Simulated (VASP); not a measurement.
# Mo24F in VASP: a series of runs

Mo24F is run at these levels: PBE; tasks: single point.

Everything below comes from runs of VASP 6.6.1. Logs are shortened: lines on timing, memory, paths and dates and some standing lists are left out, and cuts for length are marked.

### Step 1. The cell of the first run

The cell holds a slab with vacuum, 25 atoms: a = 6.300 Å, b = 8.184 Å, c = 18.682 Å, α = 90.00°, β = 90.00°, γ = 54.74°.

### Step 2. Single point, PBE

Input file INCAR:

```
SYSTEM = Mo24F
  ALGO = Normal
  EDIFF = 1E-6
  ENCUT = 520
  GGA = PE
  ISIF = 2
  ISMEAR = -1
  LASPH = .True.
  LCHARG = .False.
  LREAL = Auto
  LWAVE = .False.
  NBANDS = 190
  NELM = 100
  PREC = Accurate
  SIGMA = 0.1
```

Input file KPOINTS:

```
k-points
0
Gamma
  2 2 1
  0 0 0
```

Input file POSCAR:

```
Mo24F
1.0
    6.3000000000      0.0000000000      0.0000000000
    4.7250000000      6.6821590000      0.0000000000
    0.0000000000      0.0000000000     18.6821590000
Mo F
24 1
Direct
   -0.2500015339      0.3333353786      0.0535270040
    0.2499984661      0.3333353786      0.0535270040
   -0.2500030679      0.6666707572      0.0535270040
    0.2499969321      0.6666707572      0.0535270040
   -0.2500046018      1.0000061357      0.0535270040
    0.2499953982      1.0000061357      0.0535270040
    0.0022625059      0.0157134842      0.1755953367
    0.4985740189      0.0202928425      0.1652539195
    0.0028017825      0.3488992106      0.1717520978
    0.5511685335      0.3303572992      0.1635142919
    0.0398354786      0.6666108963      0.1676465766
    0.5215719188      0.6826236849      0.1705798564
   -0.2328568939      0.3621583982      0.3044562462
    0.2544743300      0.3544363431      0.2933922145
   -0.2463969491      0.6902858792      0.3003507250
    0.2729938451      0.6719235505      0.2986218028
   -0.2330096342      1.0225736921      0.2902983536
    0.2828516300      1.0028644933      0.2951211367
    0.0160153060      0.0148155708      0.4026087135
    0.4743962720      0.0270271929      0.4056276365
    0.0230133381      0.3427335387      0.4203689734
    0.5108613234      0.3641637381      0.4086037379
   -0.0158718806      0.7202312905      0.4269527949
    0.4827188581      0.6974542210      0.4163544481
   -0.0005256628      0.5176321006      0.4988556194
```

Potentials or basis: VASP PAW PBE potentials, release 64 (Mo_sv, F).

Run with:

```
$ cat potpaw_PBE.64/Mo_sv/POTCAR potpaw_PBE.64/F/POTCAR > POTCAR
$ mpirun -np 1 vasp_std > vasp.out
```

OUTCAR:

```text
SYSTEM = Mo24F
   EDIFF = 1E-6
   ENCUT = 520
   GGA = PE
   ISIF = 2
   ISMEAR = -1
   LASPH = .True.
   LREAL = Auto
   NELM = 100
   PREC = Accurate

 ion  position               nearest neighbor table
   1  0.750  0.333  0.054-  10 2.41   6 2.73   5 2.73   3 2.73   4 2.73   9 2.77   7 3.12   2 3.15
                             2 3.15  12 3.21
   2  0.250  0.333  0.054-   9 2.66   5 2.73   6 2.73   4 2.73   3 2.73  10 2.79   8 2.96  11 3.09
                             1 3.15   1 3.15
   3  0.750  0.667  0.054-  12 2.58   5 2.73   6 2.73   1 2.73   2 2.73  11 2.81   9 3.07   4 3.15
                             4 3.15   8 3.15
   4  0.250  0.667  0.054-  11 2.51   6 2.73   5 2.73   2 2.73   1 2.73  12 2.83  10 3.06   3 3.15
                             3 3.15   7 3.26
   5  0.750  0.000  0.054-   8 2.57   2 2.73   1 2.73   3 2.73   4 2.73   7 2.82  10 3.03  11 3.09
                             6 3.15   6 3.15
   6  0.250  0.000  0.054-   8 2.67   7 2.72   1 2.73   2 2.73   4 2.73   3 2.73  12 3.05   5 3.15
                             5 3.15   9 3.21
   7  0.002  0.016  0.176-  10 2.51  17 2.59   6 2.72   9 2.73  11 2.73  12 2.80  18 2.81   5 2.82
                             1 3.12   8 3.15   8 3.16  16 3.25   4 3.26  13 3.34
   8  0.499  0.020  0.165-   5 2.57   6 2.67  12 2.68   9 2.70  10 2.74  18 2.82  17 2.89  11 2.93
                             2 2.96   3 3.15   7 3.15   7 3.16  14 3.27  15 3.35
   9  0.003  0.349  0.172-  12 2.66   2 2.66   8 2.70   7 2.73  11 2.74   1 2.77  14 2.79  13 2.86
                            10 2.94   3 3.07   6 3.21  18 3.27  15 3.31  10 3.37
  10  0.551  0.330  0.164-   1 2.41   7 2.51   8 2.74  11 2.78  12 2.78   2 2.79   9 2.94  14 3.00
                             5 3.03  13 3.04   4 3.06  17 3.14   9 3.37  16 3.41
  11  0.040  0.667  0.168-   4 2.51   7 2.73   9 2.74  10 2.78   3 2.81  16 2.87   8 2.93  15 3.01
                             2 3.09   5 3.09  12 3.11  14 3.14  12 3.19  17 3.30
  12  0.522  0.683  0.171-   3 2.58   9 2.66   8 2.68  10 2.78   7 2.80   4 2.83  15 2.85  16 2.89
                             6 3.05  11 3.11  18 3.16  11 3.19   1 3.21  13 3.29
  13  0.767  0.362  0.304-  22 2.52  15 2.64  16 2.65  21 2.65  17 2.79   9 2.86  18 2.86  19 2.96
                            14 3.04  10 3.04  24 3.07  14 3.27  12 3.29   7 3.34
  14  0.254  0.354  0.293-  16 2.67  22 2.72  15 2.74  17 2.77  18 2.78   9 2.79  21 2.81  10 3.00
                            20 3.03  13 3.04  11 3.14  13 3.27   8 3.27
  15  0.754  0.690  0.300-  18 2.57  13 2.64  24 2.74  14 2.74  17 2.78  12 2.85  23 2.86  20 2.99
                            11 3.01  16 3.12  16 3.19  21 3.23   9 3.31   8 3.35
  16  0.273  0.672  0.299-  24 2.64  13 2.65  14 2.67  18 2.75  17 2.80  11 2.87  12 2.89  23 2.90
                            22 2.91  19 3.00  15 3.12  15 3.19   7 3.25  10 3.41
  17  0.767  0.023  0.290-   7 2.59  19 2.60  14 2.77  15 2.78  13 2.79  16 2.80  20 2.82   8 2.89
                            10 3.14  18 3.15  18 3.16  22 3.18  23 3.26  11 3.30
  18  0.283  0.003  0.295-  20 2.46  15 2.57  19 2.58  16 2.75  14 2.78   7 2.81   8 2.82  13 2.86
                            24 3.05  17 3.15  17 3.16  12 3.16  21 3.26   9 3.27
  19  0.016  0.015  0.403-  23 2.57  24 2.58  18 2.58  17 2.60  21 2.73  22 2.79  20 2.95  13 2.96
                            16 3.00  20 3.36
  20  0.474  0.027  0.406-  18 2.46  21 2.52  24 2.67  23 2.73  17 2.82  22 2.90  19 2.95  15 2.99
                            14 3.03  19 3.36
  21  0.023  0.343  0.420-  25 1.99  20 2.52  13 2.65  19 2.73  14 2.81  24 2.93  23 2.96  22 3.14
                            22 3.19  15 3.23  18 3.26
  22  0.511  0.364  0.409-  13 2.52  24 2.63  14 2.72  19 2.79  20 2.90  16 2.91  23 2.91  21 3.14
                            17 3.18  21 3.19
  23  0.984  0.720  0.427-  25 2.09  19 2.57  20 2.73  15 2.86  16 2.90  22 2.91  21 2.96  24 3.04
                            17 3.26  24 3.28
  24  0.483  0.697  0.416-  19 2.58  22 2.63  16 2.64  20 2.67  15 2.74  21 2.93  23 3.04  18 3.05
                            13 3.07  23 3.28
  25  0.999  0.518  0.499-  21 1.99  23 2.09

  LATTYP: Found a simple monoclinic cell.
 ALAT       =     6.3000000000
 B/A-ratio  =     2.9654220635
 C/A-ratio  =     1.0897247232
 COS(beta)  =    -0.2294157365

  Lattice vectors:

 A1 = (   6.3000000000,   0.0000000000,   0.0000000000)
 A2 = (   0.0000000000,   0.0000000000, -18.6821590000)
 A3 = (  -1.5750000000,   6.6821590000,   0.0000000000)

Analysis of symmetry for initial positions (statically):
=====================================================================
 Subroutine PRICEL returns:
 Original cell was already a primitive cell.

 Routine SETGRP: Setting up the symmetry group for a
 simple monoclinic supercell.

 Subroutine GETGRP returns: Found  1 space group operations
 (whereof  1 operations were pure point group operations)
 out of a pool of  4 trial point group operations.

The static configuration has the point symmetry C_1 .

Analysis of symmetry for dynamics (positions and initial velocities):
=====================================================================
 Subroutine PRICEL returns:
 Original cell was already a primitive cell.

 Routine SETGRP: Setting up the symmetry group for a
 simple monoclinic supercell.

 Subroutine GETGRP returns: Found  1 space group operations
 (whereof  1 operations were pure point group operations)
 out of a pool of  4 trial point group operations.

The dynamic configuration has the point symmetry C_1 .

 Subroutine INISYM returns: Found  1 space group operations
[... 43 lines left out ...]

  ion indices of the primitive-cell ions
   primitive index   ion index
                 1           1
                 2           2
                 3           3
                 4           4
                 5           5
                 6           6
[... 17 lines left out ...]
                24          24
                25          25

----------------------------------------------------------------------------------------

 KPOINTS: k-points

Automatic generation of k-mesh.
 Grid dimensions read from file:
 generate k-points for:    2    2    1

 Generating k-lattice:

  Cartesian coordinates                     Fractional coordinates (reciprocal lattice)
     0.079365079 -0.056119586  0.000000000     0.500000000 -0.000000000  0.000000000
     0.000000000  0.074826115  0.000000000     0.000000000  0.500000000  0.000000000
     0.000000000  0.000000000  0.053527004     0.000000000  0.000000000  1.000000000

  Length of vectors
     0.097201974  0.074826115  0.053527004

  Shift w.r.t. Gamma in fractional coordinates (k-lattice)
     0.000000000  0.000000000  0.000000000

 Subroutine IBZKPT returns following result:
 ===========================================

 Found      4 irreducible k-points:

 Following reciprocal coordinates:
            Coordinates               Weight
  0.000000  0.000000  0.000000      1.000000
  0.500000 -0.000000  0.000000      1.000000
  0.000000  0.500000  0.000000      1.000000
  0.500000  0.500000  0.000000      1.000000
   k-points           NKPTS =      4   k-points in BZ     NKDIM =      4   number of bands    NBANDS=    190
   number of dos      NEDOS =    301   number of ions     NIONS =     25
   total plane-waves  NPLWV = 430080
   dimension x,y,z NGX =    48 NGY =   64 NGZ =  140
   dimension x,y,z NGXF=    96 NGYF=  128 NGZF=  280
   ions per type =              24   1
   NGX,Y,Z   is equivalent  to a cutoff of  12.67, 13.00, 12.46 a.u.
   NGXF,Y,Z  is equivalent  to a cutoff of  25.33, 26.00, 24.92 a.u.
 SYSTEM =  Mo24F
   PREC   = accura    normal or accurate (medium, high low for compatibility)
   ISTART =      0    job   : 0-new  1-cont  2-samecut
   ICHARG =      2    charge: 1-file 2-atom 10-const
   ISPIN  =      1    spin polarized calculation?
   LNONCOLLINEAR =      F non collinear calculations
   LSORBIT =      F    spin-orbit coupling
   LASPH  =      T    aspherical Exc in radial PAW
   ENCUT  =  520.0 eV  38.22 Ry    6.18 a.u.  11.71 15.22 34.74*2*pi/ulx,y,z
   NELM   =    100;   NELMIN=  2; NELMDL= -5     # of ELM steps
   EDIFF  = 0.1E-05   stopping-criterion for ELM
   LREAL  =      T    real-space projection
   EDIFFG = 0.1E-04   stopping-criterion for IOM
   NSW    =      0    number of steps for IOM
   IBRION =     -1    ionic relax: 0-MD 1-quasi-New 2-CG
   NFREE  =      0    steps in history (QN), initial steepest desc. (CG)
   ISIF   =      2    stress and relaxation
   ISYM   =      2    0-nonsym 1-usesym 2-fastsym
   POTIM  = 0.5000    time-step for ionic-motion
   TEBEG  =    0.0;   TEEND  =   0.0 temperature during run
   PSTRESS=    0.0 pullay stress
   NELECT =     343.0000    total number of electrons
   NUPDOWN=      -1.0000    fix difference up-down
   EMIN   =  10.00;   EMAX   =-10.00  energy-range for DOS
   EFERMI =   0.00;   METHOD = LEGACY
   ISMEAR =    -1;   SIGMA  =   0.10  broadening in eV -4-tet -1-fermi 0-gaus
   EFERMI_NEDOS =   21; number of points for ismear=-14 and -15
   IALGO  =     38    algorithm
   IMIX   =      4    mixing-type and parameters
     AMIX     =   0.40;   BMIX     =  1.00
     AMIX_MAG =   1.60;   BMIX_MAG =  1.00
  volume/ion in A,a.u.               =      31.46       212.30
  Fermi-wavevector in a.u.,A,eV,Ry     =   1.241494  2.346084 20.970770  1.541308
  Thomas-Fermi vector in A             =   2.375890
   LORBIT       =      0    0 simple, 1 ext, 2 COOP (PROOUT), +10 PAW based schemes
   GGA     = PE    functional components
   LHFCALC =     F    Hartree Fock is set to
   AEXX    =    0.0000 exact exchange contribution
   IVDW    =     0    specifies the selected vdW correction
   LEPSILON=     F    determine dielectric tensor
   LRPA    =     F    only Hartree local field effects (RPA)
 non-spin polarized calculation
  energy-cutoff  :      520.00
  volume of cell :      786.47
 maximum number of plane-waves:     21218
 NGX is ok and might be reduce to    48
   NGX = 23   NGY = 31   NGZ = 69

 number of electron     343.0000018 magnetization

 Free energy of the ion-electron system (eV)
  ---------------------------------------------------
  ext. energy  EPLUGINS =         0.00000000
  ---------------------------------------------------
  free energy    TOTEN  =      -251.95561337 eV

  energy without entropy =     -251.22070411  energy(sigma->0) =     -251.58815874

 E-fermi :   3.8095     XC(G=0):  -7.5791

 val. band max:        3.7781541271   @ k =   0.5000   0.5000   0.0000
 cond. band min:       3.8313174286   @ k =   0.0000   0.5000   0.0000
 fundamental gap:      0.0531633015
 Fermi energy:         3.8095372094

 k-point     1 :       0.0000    0.0000    0.0000
  band No.  band energies     occupation
      1     -57.4591      2.00000
      2     -57.3883      2.00000
      3     -57.3089      2.00000
      4     -57.2868      2.00000
      5     -57.2730      2.00000
      6     -57.2689      2.00000
[... 733 lines left out ...]
    182       4.4310      0.00399
    183       4.4807      0.00243
 [bands above 183 left out]

------------------------ aborting loop because EDIFF is reached ----------------------------------------

  FORCE on cell =-STRESS in cart. coord.  units (eV):
  Direction    XX          YY          ZZ          XY          YZ          ZX
  --------------------------------------------------------------------------------------
  -------------------------------------------------------------------------------------
  Total      -12.7850988    -10.4125458     -4.8743491     -2.0164604     -5.6791534     -2.7705149
  in kB      -26.0453533    -21.2120718     -9.9298523     -4.1078621    -11.5693714     -5.6439955
  external PRESSURE =     -19.0624258 kB  Pullay stress =       0.0000000 kB

 VOLUME and BASIS-vectors are now :
 -----------------------------------------------------------------------------
  energy-cutoff  :      520.00
  volume of cell :      786.47
      direct lattice vectors                 reciprocal lattice vectors
     6.300000000  0.000000000  0.000000000     0.158730159 -0.112239173  0.000000000
     4.725000000  6.682159000  0.000000000     0.000000000  0.149652231  0.000000000
     0.000000000  0.000000000 18.682159000     0.000000000  0.000000000  0.053527004

 POSITION                                       TOTAL-FORCE (eV/Angst)
 -----------------------------------------------------------------------------------
      6.30000      2.22740      1.00000         0.704049      0.044925     -0.667015
      3.15000      2.22740      1.00000        -0.014014      0.321204     -0.085738
      7.87500      4.45480      1.00000         0.288375      0.355645      0.218146
      4.72500      4.45480      1.00000         0.134630      0.123705      0.026255
      4.72500      0.00004      1.00000         0.287586      0.133226      0.000684
      1.57500      0.00004      1.00000         0.386885      0.134376      0.417555
[... 17 lines left out ...]
      6.33660      4.66050      7.77840         0.260523     -0.332495     -0.448388
      8.74250      3.45890      9.31970         0.135277      0.438641      1.946437
 -----------------------------------------------------------------------------------
    total drift:                               -0.000999      0.003977      0.000491

  FREE ENERGIE OF THE ION-ELECTRON SYSTEM (eV)
  ---------------------------------------------------
  free  energy   TOTEN  =      -251.9556133675 eV

  energy  without entropy=     -251.2207041074  energy(sigma->0) =     -251.58815874
```

It took 50 min on 1 thread of Intel Xeon Platinum 8488C (Sapphire Rapids), shared host; peak memory 1 GiB.

Results:

| Quantity | Value |
| --- | --- |
| Free energy | -251.9556 eV |
| Largest force | 3.415 eV/Å |
| Band gap on the k mesh | zero (an odd number of electrons rules out a gap without spin polarisation) |

Forces in eV/Å, atoms in the order of the input:
```
Mo   0.704  0.045 -0.667
Mo  -0.014  0.321 -0.086
Mo   0.288  0.356  0.218
Mo   0.135  0.124  0.026
Mo   0.288  0.133  0.001
Mo   0.387  0.134  0.418
Mo   1.003 -1.264 -1.082
Mo   0.323 -1.029  1.010
Mo   1.272 -0.139  0.261
Mo  -2.424  1.583  1.811
Mo  -1.068  0.527  0.737
Mo  -0.468 -0.376  0.180
Mo  -1.005 -0.513 -1.444
Mo   0.463 -0.219  0.146
Mo   1.411 -0.755 -0.406
Mo  -0.566  1.076 -0.706
Mo  -0.728 -0.385  0.507
Mo  -0.749  1.525 -1.263
Mo  -0.806  0.379  1.634
Mo   1.903 -0.352  0.865
Mo   0.081 -0.100 -1.522
Mo  -0.322 -0.638  0.156
Mo  -0.502 -0.540 -2.293
Mo   0.261 -0.332 -0.448
F    0.135  0.439  1.946
```

Levels at points of the mesh, in eV from the Fermi level:
| k point | band 169 | band 170 | band 171 | band 172 | band 173 | band 174 |
| --- | --- | --- | --- | --- | --- | --- |
| (0.00, 0.00, 0.00) | 0.12 | 0.13 | 0.19 | 0.23 | 0.34 | 0.38 |
| (0.50, 0.00, 0.00) | -0.05 | 0.03 | 0.15 | 0.19 | 0.21 | 0.27 |
| (0.00, 0.50, 0.00) | -0.44 | -0.31 | -0.21 | -0.17 | -0.08 | -0.04 |
| (0.50, 0.50, 0.00) | -0.68 | -0.64 | -0.61 | -0.34 | -0.27 | -0.15 |

Caveat: the k points lie up to 0.51 Å⁻¹ apart, too coarse for converged energies and pressures of a metal; the atoms stand as in a frame of molecular dynamics; there is no dipole correction, which matters where the two faces differ; an odd number of electrons without spin polarisation forces a metal; a magnetic or distorted state may lie lower.

### Step 3. Single point, PBE

Input file INCAR:

```
ALGO = Normal
EDIFF = 1E-6
ENCUT = 520
GGA = PE
ISIF = 2
ISMEAR = -1
LASPH = T
LCHARG = F
LREAL = Auto
LWAVE = F
NBANDS = 190
NELM = 100
PREC = Accurate
SIGMA = 0.1
```

Input file KPOINTS:

```
k-points
0
Gamma
  2 2 1
```

Input file POSCAR:

```
Mo24F
1.0
    6.3000000000      0.0000000000      0.0000000000
    4.7250000000      6.6821590000      0.0000000000
    0.0000000000      0.0000000000     18.6821590000
Mo F
24 1
Direct
   -0.2500015339      0.3333353786      0.0535270040
    0.2499984661      0.3333353786      0.0535270040
   -0.2500030679      0.6666707572      0.0535270040
    0.2499969321      0.6666707572      0.0535270040
   -0.2500046018      1.0000061357      0.0535270040
    0.2499953982      1.0000061357      0.0535270040
    0.0145724803      0.0186017723      0.1728065798
    0.4950717794      0.0180630242      0.1690543368
    0.0253725601      0.3407730944      0.1695307271
    0.5228265863      0.3333952395      0.1708207279
    0.0103583574      0.6867391213      0.1609075268
    0.5103152234      0.6617172683      0.1685725938
   -0.2266994129      0.3235780531      0.2945751613
    0.2314110549      0.3571450485      0.2946500991
   -0.2566231067      0.6674339835      0.2858663177
    0.2558311266      0.6713997676      0.2911494330
   -0.2199875811      0.9825866161      0.2889655312
    0.2624247575      1.0087458260      0.2956135851
    0.0097555840      0.0185269462      0.4140474342
    0.5331959328     -0.0085152119      0.4074850235
    0.0138081267      0.3339489527      0.4089891324
    0.5191023219      0.3511439940      0.4021483812
    0.0222237037      0.6818604586      0.4125326200
    0.5246151156      0.6766824914      0.3974380049
    0.0031241554      0.4802789039      0.4985772790
```

Potentials or basis: VASP PAW PBE potentials, release 64 (Mo_sv, F).

Run with:

```
$ cat potpaw_PBE.64/Mo_sv/POTCAR potpaw_PBE.64/F/POTCAR > POTCAR
$ mpirun -np 1 vasp_std > vasp.out
```

Run time: 28 min. Hardware: 1 thread of Intel Xeon 6975P-C (Granite Rapids), shared host; peak memory 1 GiB.

Results (log left out):

```
Free energy            : -252.7965 eV
Largest force          : 2.174 eV/Å
Band gap on the k mesh : zero (an odd number of electrons rules out a gap without spin polarisation)
```

Forces on the atoms (eV/Å):
```
Mo   0.110 -0.054  0.167
Mo   0.300  0.237 -0.193
Mo   0.077  0.199 -0.207
Mo   0.407  0.084 -0.428
Mo   0.169  0.426 -0.256
Mo   0.253  0.289  0.322
Mo  -0.902 -0.918 -0.867
Mo   0.713 -1.330  0.172
Mo  -1.103  0.263 -0.227
Mo  -0.474  0.291 -0.033
Mo  -1.002 -0.890  1.711
Mo   0.637  0.683 -0.162
Mo  -0.885  0.563 -0.939
Mo   1.374 -1.327 -0.580
Mo   1.910  0.256  0.402
Mo  -0.021  0.482 -0.229
Mo  -0.342  1.474  0.922
Mo  -0.067  0.222 -0.670
Mo  -0.067 -0.500 -0.819
Mo  -0.003  0.313 -0.811
Mo   0.769 -0.121  0.776
Mo  -0.453 -1.014  0.310
Mo  -0.756 -0.062 -0.106
Mo  -0.961  0.041  1.628
F    0.315  0.393  0.115
```

Levels at points of the mesh, in eV from the Fermi level:
```csv
k point,band 167,band 168,band 169,band 170,band 171,band 172,band 173,band 174,band 175,band 176
"(0.00, 0.00, 0.00)",-0.11,-0.02,0.08,0.12,0.22,0.29,0.34,0.37,0.47,0.50
"(0.50, 0.00, 0.00)",-0.67,-0.60,-0.07,0.07,0.12,0.22,0.25,0.32,0.45,0.50
"(0.00, 0.50, 0.00)",-0.57,-0.52,-0.43,-0.32,-0.27,-0.19,-0.06,-0.04,0.01,0.08
"(0.50, 0.50, 0.00)",-0.84,-0.78,-0.76,-0.65,-0.59,-0.45,-0.31,-0.15,0.06,0.19
```

Caveat: the k points lie up to 0.51 Å⁻¹ apart, too coarse for converged energies and pressures of a metal; the atoms stand as in a frame of molecular dynamics; there is no dipole correction, which matters where the two faces differ; an odd number of electrons without spin polarisation forces a metal; a magnetic or distorted state may lie lower.

The gap in the log of VASP goes by the Fermi energy; the results here count the filled bands.